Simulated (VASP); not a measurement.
# PtPb3 (Pm-3m) in VASP: a series of runs, part 2 of 2

VASP 6.6.1. Earlier steps stand in the parts before.

### Step 4. Relaxation of cell and atoms, r2SCAN

This run uses another cell than the first one, of 30.24 Å³/atom.

POSCAR

```
PtPb3
1.0
    4.9454056824      0.0000000000      0.0000000000
    0.0000000000      4.9454056824      0.0000000000
    0.0000000000      0.0000000000      4.9454056824
Pt Pb
1 3
Direct
    0.0000000000      0.0000000000      0.0000000000
    0.0000000000      0.5000000000      0.5000000000
    0.5000000000      0.0000000000      0.5000000000
    0.5000000000      0.5000000000      0.0000000000
```

INCAR.step1

```
PREC = Accurate
ENCUT = 550
ISMEAR = 0
SIGMA = 0.1
LREAL = False
LASPH = True
NELM = 120
GGA = PE
ALGO = Normal
EDIFF = 1E-5
LWAVE = True
LCHARG = False
GGA_COMPAT = False
IBRION = 2
ISIF = 3
EDIFFG = -0.005
NELMIN = 4
NSW = 100
```

INCAR.step2

```
PREC = Accurate
ENCUT = 550
EDIFF = 1E-7
ISMEAR = 0
SIGMA = 0.1
LREAL = False
LASPH = True
NELM = 120
ALGO = Normal
ISIF = 3
LWAVE = False
LCHARG = False
METAGGA = R2SCAN
LMIXTAU = True
IBRION = 2
NSW = 90
EDIFFG = -0.04
ISTART = 1
GGA_COMPAT = False
NELMIN = 4
```

KPOINTS

```
regular mesh
0
Gamma
  4 4 4
```

Potentials or basis: VASP PAW PBE potentials, release 64 (Pt, Pb_d).

Run with:

```
$ cat potpaw_PBE.64/Pt/POTCAR potpaw_PBE.64/Pb_d/POTCAR > POTCAR
$ cp INCAR.step1 INCAR
$ mpirun -np 1 vasp_std > vasp.out
$ cp INCAR.step2 INCAR
$ mpirun -np 1 vasp_std > vasp.out
```

OUTCAR:

```text
PREC = Accurate
   ENCUT = 550
   EDIFF = 1E-7
   ISMEAR = 0
   LREAL = False
   LASPH = True
   NELM = 120
   ISIF = 3
   METAGGA = R2SCAN
   IBRION = 2
   NSW = 90
   EDIFFG = -0.04
   ISTART = 1
   NELMIN = 4

 ion  position               nearest neighbor table
   1  0.000  0.000  0.000-   2 3.50   3 3.50   4 3.50   2 3.50   3 3.50   2 3.50   4 3.50   2 3.50
                             3 3.50   4 3.50   3 3.50   4 3.50
   2  0.000  0.500  0.500-   1 3.50   3 3.50   4 3.50   1 3.50   4 3.50   1 3.50   3 3.50   1 3.50
                             3 3.50   4 3.50   4 3.50   3 3.50
   3  0.500  0.000  0.500-   1 3.50   2 3.50   4 3.50   1 3.50   4 3.50   2 3.50   4 3.50   4 3.50
                             1 3.50   2 3.50   1 3.50   2 3.50
   4  0.500  0.500  0.000-   1 3.50   2 3.50   3 3.50   2 3.50   3 3.50   1 3.50   3 3.50   3 3.50
                             1 3.50   2 3.50   2 3.50   1 3.50

  LATTYP: Found a simple cubic cell.
 ALAT       =     4.9454056824

  Lattice vectors:

 A1 = (   4.9454056824,   0.0000000000,   0.0000000000)
 A2 = (   0.0000000000,   4.9454056824,   0.0000000000)
 A3 = (   0.0000000000,   0.0000000000,   4.9454056824)

Analysis of symmetry for initial positions (statically):
=====================================================================
 Subroutine PRICEL returns:
 Original cell was already a primitive cell.

 Routine SETGRP: Setting up the symmetry group for a
 simple cubic supercell.

 Subroutine GETGRP returns: Found 48 space group operations
 (whereof 48 operations were pure point group operations)
 out of a pool of 48 trial point group operations.

The static configuration has the point symmetry O_h .

Analysis of symmetry for dynamics (positions and initial velocities):
=====================================================================
 Subroutine PRICEL returns:
 Original cell was already a primitive cell.

 Routine SETGRP: Setting up the symmetry group for a
 simple cubic supercell.

 Subroutine GETGRP returns: Found 48 space group operations
 (whereof 48 operations were pure point group operations)
 out of a pool of 48 trial point group operations.
[... 101 lines left out ...]
   NELECT =      52.0000    total number of electrons
   NUPDOWN=      -1.0000    fix difference up-down
   EMIN   =  10.00;   EMAX   =-10.00  energy-range for DOS
   EFERMI =   0.00;   METHOD = LEGACY
   ISMEAR =     0;   SIGMA  =   0.10  broadening in eV -4-tet -1-fermi 0-gaus
   EFERMI_NEDOS =   21; number of points for ismear=-14 and -15
   IALGO  =     38    algorithm
   IMIX   =      4    mixing-type and parameters
     AMIX     =   0.40;   BMIX     =  1.00
     AMIX_MAG =   1.60;   BMIX_MAG =  1.00
  volume/ion in A,a.u.               =      30.24       204.05
  Fermi-wavevector in a.u.,A,eV,Ry     =   1.235589  2.334925 20.771744  1.526680
  Thomas-Fermi vector in A             =   2.370232
   LORBIT       =      0    0 simple, 1 ext, 2 COOP (PROOUT), +10 PAW based schemes
   METAGGA = R2SCAN    functional components
   LHFCALC =     F    Hartree Fock is set to
   AEXX    =    0.0000 exact exchange contribution
   IVDW    =     0    specifies the selected vdW correction
   LEPSILON=     F    determine dielectric tensor
   LRPA    =     F    only Hartree local field effects (RPA)
 conjugate gradient relaxation of ions
 non-spin polarized calculation
 Gauss-broadening in eV      SIGMA  =   0.10
  energy-cutoff  :      550.00
  volume of cell :      120.95
 maximum number of plane-waves:      3575
 NGX is ok and might be reduce to    40
   NGX = 19   NGY = 19   NGZ = 19

--------------------------------------- Ionic step        1  -------------------------------------------

 number of electron      51.9999988 magnetization

 Free energy of the ion-electron system (eV)
  ---------------------------------------------------
  ext. energy  EPLUGINS =         0.00000000
  ---------------------------------------------------
  free energy    TOTEN  =      -219.27284858 eV

  energy without entropy =     -219.25212681  energy(sigma->0) =     -219.26248770

------------------------ aborting loop because EDIFF is reached ----------------------------------------

  FORCE on cell =-STRESS in cart. coord.  units (eV):
  Direction    XX          YY          ZZ          XY          YZ          ZX
  --------------------------------------------------------------------------------------
  -------------------------------------------------------------------------------------
  Total       -5.6322231     -5.6322231     -5.6322231      0.0000000     -0.0000000      0.0000000
  in kB      -74.6078732    -74.6078732    -74.6078732      0.0000000     -0.0000000      0.0000000
  external PRESSURE =     -74.6078732 kB  Pullay stress =       0.0000000 kB
[... 63 lines left out ...]
--------------------------------------- Ionic step        3  -------------------------------------------

 number of electron      51.9999987 magnetization

 Free energy of the ion-electron system (eV)
  ---------------------------------------------------
  ext. energy  EPLUGINS =         0.00000000
  ---------------------------------------------------
  free energy    TOTEN  =      -219.77996151 eV

  energy without entropy =     -219.74992997  energy(sigma->0) =     -219.76494574

 E-fermi :   8.1621     XC(G=0): -11.6799

 val. band max:        8.1191983638   @ k =   0.5000   0.0000   0.0000
 cond. band min:       8.1708310775   @ k =   0.2500   0.2500   0.0000
 fundamental gap:      0.0516327137
 Fermi energy:         8.1621043552

 k-point     1 :       0.0000    0.0000    0.0000
  band No.  band energies     occupation
      1     -10.0062      2.00000
      2     -10.0062      2.00000
      3     -10.0062      2.00000
      4      -9.9831      2.00000
      5      -9.7728      2.00000
      6      -9.7728      2.00000
[... 360 lines left out ...]
  FREE ENERGIE OF THE ION-ELECTRON SYSTEM (eV)
  ---------------------------------------------------
  free  energy   TOTEN  =      -219.7799615147 eV

  energy  without entropy=     -219.7499299713  energy(sigma->0) =     -219.76494574

 reached required accuracy - stopping structural energy minimisation
```

OSZICAR.step1:

```text
N       E                     dE             d eps       ncg     rms          rms(c)
DAV:   1     0.596984695772E+03    0.59698E+03   -0.26254E+04   620   0.202E+03
DAV:   2     0.460669952836E+02   -0.55092E+03   -0.53945E+03   648   0.512E+02
DAV:   3    -0.137198080640E+02   -0.59787E+02   -0.57821E+02   780   0.199E+02
[... 141 lines left out ...]
DAV:   1    -0.162630124790E+02   -0.12371E-02   -0.35756E-02   717   0.259E+00    0.201E-01
DAV:   2    -0.162620287455E+02    0.98373E-03   -0.40424E-03   641   0.698E-01    0.102E-01
DAV:   3    -0.162618003057E+02    0.22844E-03   -0.77935E-04   754   0.273E-01    0.377E-02
DAV:   4    -0.162617579626E+02    0.42343E-04   -0.20979E-04   811   0.173E-01    0.697E-03
DAV:   5    -0.162617620779E+02   -0.41153E-05   -0.71696E-06   340   0.208E-02
  22 F= -.16261762E+02 E0= -.16247335E+02  d E =-.623348E-04
```

Run time: 6 min. Hardware: 1 thread of Intel Xeon 6975P-C (Granite Rapids), shared host; peak memory 0.28 GiB.

What came out:

| Item | Value |
| --- | --- |
| Free energy | -219.7800 eV |
| Relaxed volume | 25.54 Å³/atom |
| Relaxed cell | a = 4.675 Å, b = 4.675 Å, c = 4.675 Å, α = 90.00°, β = 90.00°, γ = 90.00° |
| Space group after relaxing (to 0.1 Å) | Pm-3m (No. 221) |
| Energy gained by relaxing | 126.8 meV/atom |
| Ionic steps | 3 |
| Pressure after relaxing | 0.1 GPa |
| Band gap on the k mesh | zero (bands 26 and 27 overlap by 2.28 eV) |

Step by step:
| step | energy change (eV) | largest force (eV/Å) | pressure (GPa) | volume (Å³) |
| --- | --- | --- | --- | --- |
| 1 | 0.0000 | 0.0000 | -7.46 | 120.95 |
| 2 | -0.4687 | 0.0000 | 2.98 | 97.94 |
| 3 | -0.5071 | 0.0000 | 0.06 | 102.16 |

Final structure:
```xyz
4
Lattice="4.6748 0.0000 0.0000 0.0000 4.6748 0.0000 0.0000 0.0000 4.6748" Properties=species:S:1:pos:R:3 pbc="T T T"
Pt    0.0000    0.0000    0.0000
Pb    0.0000    2.3374    2.3374
Pb    2.3374    0.0000    2.3374
Pb    2.3374    2.3374    0.0000
```

Caveat: the volume moved by over 15 % at a fixed basis, so the end points are rough; the PAW data sets were made with another functional, which shifts forces and pressure a little; spin-orbit coupling is left out, which moves the levels of the heavy elements.

### Step 5. Single point, r2SCAN

This run uses another cell than the first one, of 25.34 Å³/atom.

POSCAR

```
PtPb3
1.0
    4.6624768784      0.0000000000      0.0000000000
    0.0000000000      4.6624768784      0.0000000000
    0.0000000000      0.0000000000      4.6624768784
Pt Pb
1 3
Direct
    0.0000000000      0.0000000000      0.0000000000
    0.0000000000      0.5000000000      0.5000000000
    0.5000000000      0.0000000000      0.5000000000
    0.5000000000      0.5000000000      0.0000000000
```

INCAR.step1

```
SYSTEM = PtPb3
  ALGO = Normal
  EDIFF = 1E-5
  ENCUT = 550
  GGA = PE
  GGA_COMPAT = .False.
  ISMEAR = 0
  LASPH = .True.
  LCHARG = .False.
  LREAL = .False.
  LWAVE = .True.
  NBANDS = 34
  NELM = 120
  PREC = Accurate
  SIGMA = 0.1
```

INCAR.step2

```
SYSTEM = PtPb3
  ALGO = Normal
  EDIFF = 1E-6
  ENCUT = 550
  GGA_COMPAT = .False.
  ISIF = 2
  ISMEAR = 0
  ISTART = 1
  LASPH = .True.
  LCHARG = .False.
  LMIXTAU = .True.
  LREAL = .False.
  LWAVE = .False.
  METAGGA = R2SCAN
  NBANDS = 34
  NELM = 120
  PREC = Accurate
  SIGMA = 0.1
```

KPOINTS

```
k-points
0
Gamma
  10 10 10
  0 0 0
```

Run with:

```
$ cat potpaw_PBE.64/Pt/POTCAR potpaw_PBE.64/Pb_d/POTCAR > POTCAR
$ cp INCAR.step1 INCAR
$ mpirun -np 1 vasp_std > vasp.out
$ cp INCAR.step2 INCAR
$ mpirun -np 1 vasp_std > vasp.out
```

Run time: 3.2 min. Hardware: 1 thread of Intel Xeon 6975P-C (Granite Rapids), shared host; peak memory 0.34 GiB.

It converged, with:

| Item | Value |
| --- | --- |
| Free energy | -219.8961 eV |
| Pressure | 0.1 GPa |
| Band gap on the k mesh | zero (bands 26 and 27 overlap by 2.25 eV) |

Levels at points of the mesh, in eV from the Fermi level:
| k point | band 23 | band 24 | band 25 | band 26 | band 27 | band 28 | band 29 | band 30 |
| --- | --- | --- | --- | --- | --- | --- | --- | --- |
| (0.00, 0.00, 0.00) | -2.06 | -2.06 | -1.65 | -1.65 | -0.37 | 3.14 | 3.14 | 3.14 |
| (0.50, 0.00, 0.00) | -2.06 | -1.25 | 0.19 | 0.19 | 0.28 | 0.28 | 1.42 | 3.04 |
| (0.50, 0.50, 0.00) | -1.92 | -1.64 | -0.64 | 0.80 | 0.91 | 0.91 | 2.76 | 2.76 |
| (0.50, 0.50, 0.50) | -1.86 | -1.86 | -1.68 | -1.45 | -1.45 | -1.45 | 7.21 | 7.21 |

Caveat: the PAW data sets were made with another functional, which shifts forces and pressure a little; spin-orbit coupling is left out, which moves the levels of the heavy elements.

### Step 6. Overview

```tsv
task	cell	k mesh	gap on the mesh (eV)	pressure (GPa)
single point	a = 4.673 Å, 4 atoms	4 × 4 × 4	none	0.1
single point	a = 4.945 Å, 4 atoms	4 × 4 × 4	none	-7.5
relaxation of cell and atoms	relaxed from a = 4.945 Å, 4 atoms	4 × 4 × 4	none	0.1
single point	a = 4.662 Å, 4 atoms	10 × 10 × 10	none	0.1
```

Alike in all rows: level r2SCAN; potentials or basis VASP PAW PBE potentials, release 64 (Pt, Pb_d); no spin polarisation; cutoff (eV) 550; smearing gaussian 0.1 eV.

Caveats: the PAW data sets were made with another functional, which shifts forces and pressure a little; spin-orbit coupling is left out, which moves the levels of the heavy elements; the cell stands under tension (at least some runs); the volume moved by over 15 % at a fixed basis, so the end points are rough (at least some runs).

Total energies depend on the potentials used, so only differences within one code and one set of settings carry meaning.

The gap in the log of VASP goes by the Fermi energy; the results here count the filled bands.